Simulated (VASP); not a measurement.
Level of theory: PBEsol GGA, VASP's PBE PAW potentials (set 64) (plane waves; VASP 6.6.1).

A VASP calculation is set up with these files.

File KPOINTS:
```
k-points along high-symmetry lines
15
Line-mode
Reciprocal
  0.000000   0.000000   0.000000 ! GAMMA
  0.500000   0.000000   0.500000 ! X

  0.500000   0.000000   0.500000 ! X
  0.625000   0.250000   0.625000 ! U

  0.375000   0.375000   0.750000 ! K
  0.000000   0.000000   0.000000 ! GAMMA

  0.000000   0.000000   0.000000 ! GAMMA
  0.500000   0.500000   0.500000 ! L

  0.500000   0.500000   0.500000 ! L
  0.500000   0.250000   0.750000 ! W

  0.500000   0.250000   0.750000 ! W
  0.500000   0.000000   0.500000 ! X
```

**INCAR**
```
# general
SYSTEM  = SrSe
PREC    = Accurate
ENCUT   = 400
LREAL   = F
LASPH   = T
ICHARG  = 11

# electronic loop
EDIFF   = 1E-7
NELM    = 100
ALGO    = Normal
LMAXMIX = 4

# smearing
ISMEAR  = 0
SIGMA   = 0.05

# functional
GGA     = PS

# output
LWAVE   = F
LCHARG  = F
LORBIT  = 11
```

**POSCAR**
```
SrSe
1.0
  0.0000000000   3.1019171537   3.1019171537
  3.1019171537   0.0000000000   3.1019171537
  3.1019171537   3.1019171537   0.0000000000
Sr Se
1 1
Cart
  0.0000000000   0.0000000000   0.0000000000
  3.1019171537   3.1019171537   3.1019171537
```

POTCAR, in this order: Sr_sv Se (PBE.64 set). Program: vasp_std. Read from the step before: CHGCAR.

The resulting files:

File OUTCAR:
```
 ion  position               nearest neighbor table
   1  0.000  0.000  0.000-   2 3.10   2 3.10   2 3.10   2 3.10   2 3.10   2 3.10
   2  0.500  0.500  0.500-   1 3.10   1 3.10   1 3.10   1 3.10   1 3.10   1 3.10
  LATTYP: Found a face centered cubic cell.
 ALAT       =     6.2038343074
 Subroutine PRICEL returns:
 Original cell was already a primitive cell.
 Subroutine GETGRP returns: Found 48 space group operations
The static configuration has the point symmetry O_h .
The dynamic configuration has the point symmetry O_h .
 Subroutine INISYM returns: Found 48 space group operations
   k-points           NKPTS =     90   k-points in BZ     NKDIM =     90   number of bands    NBANDS=     12
   number of dos      NEDOS =    301   number of ions     NIONS =      2
   total plane-waves  NPLWV =  27000
   dimension x,y,z NGX =    30 NGY =   30 NGZ =   30
   dimension x,y,z NGXF=    60 NGYF=   60 NGZF=   60
   ions per type =               1   1
   PREC   = accura    normal or accurate (medium, high low for compatibility)
   ISTART =      0    job   : 0-new  1-cont  2-samecut
   ICHARG =     11    charge: 1-file 2-atom 10-const
   ISPIN  =      1    spin polarized calculation?
   LNONCOLLINEAR =      F non collinear calculations
   LSORBIT =      F    spin-orbit coupling
   INIWAV =      1    electr: 0-lowe 1-rand  2-diag
   ENCUT  =  400.0 eV  29.40 Ry    5.42 a.u.   7.15  7.15  7.15*2*pi/ulx,y,z
...
```

### OSZICAR
```
       N       E                     dE             d eps       ncg     rms          rms(c)
DAV:   1     0.617952166391E+02    0.61795E+02   -0.64488E+03  2160   0.972E+02
DAV:   2    -0.475093138618E+01   -0.66546E+02   -0.61775E+02  2664   0.192E+02
DAV:   3    -0.847336888154E+01   -0.37224E+01   -0.36486E+01  3060   0.409E+01
DAV:   4    -0.860145609137E+01   -0.12809E+00   -0.12793E+00  3044   0.714E+00
DAV:   5    -0.860389557865E+01   -0.24395E-02   -0.24393E-02  3016   0.884E-01
DAV:   6    -0.860392563304E+01   -0.30054E-04   -0.30054E-04  2984   0.864E-02
DAV:   7    -0.860392585572E+01   -0.22268E-06   -0.22268E-06  2956   0.824E-03
DAV:   8    -0.860392585730E+01   -0.15773E-08   -0.15987E-08  1928   0.807E-04
   1 F= -.86039259E+01 E0= -.86039259E+01  d E =-.926940E-17
```

### OUTCAR
```
 val. band max:        1.6339964556   @ k =   0.0000   0.0000   0.0000

 cond. band min:       3.6574783027   @ k =   0.5000   0.0000   0.5000



 k-point     1 :       0.0000    0.0000    0.0000
  band No.  band energies     occupation
      1     -32.1644      2.00000
      2     -14.1634      2.00000
      3     -14.1634      2.00000
      4     -14.1634      2.00000
      5      -9.7307      2.00000
      6       1.6340      2.00000
      7       1.6340      2.00000
      8       1.6340      2.00000
      9       4.5390      0.00000
     10       5.5466      0.00000
     11       5.5466      0.00000
     12       5.5466      0.00000

 k-point     2 :       0.0357    0.0000    0.0357
  band No.  band energies     occupation
      1     -32.1642      2.00000
      2     -14.1680      2.00000
      3     -14.1643      2.00000
      4     -14.1643      2.00000
      5      -9.7187      2.00000
      6       1.5211      2.00000
      7       1.6177      2.00000
      8       1.6177      2.00000
      9       4.6316      0.00000
     10       5.5061      0.00000
     11       5.5989      0.00000
     12       5.5989      0.00000

 k-point     3 :       0.0714    0.0000    0.0714
  band No.  band energies     occupation
      1     -32.1636      2.00000
      2     -14.1812      2.00000
      3     -14.1671      2.00000
      4     -14.1671      2.00000
      5      -9.6845      2.00000
      6       1.2385      2.00000
      7       1.5721      2.00000
      8       1.5721      2.00000
      9       4.8468      0.00000
     10       5.3924      0.00000
     11       5.7519      0.00000
     12       5.7519      0.00000

 k-point     4 :       0.1071    0.0000    0.1071
  band No.  band energies     occupation
      1     -32.1625      2.00000
      2     -14.2013      2.00000
      3     -14.1716      2.00000
      4     -14.1716      2.00000
      5      -9.6327      2.00000
      6       0.8855      2.00000
      7       1.5057      2.00000
...
```

The density is held fixed in this step, so its total energy and stress have no physical meaning.

The compound is SrSe in the rock salt structure. It was relaxed first.
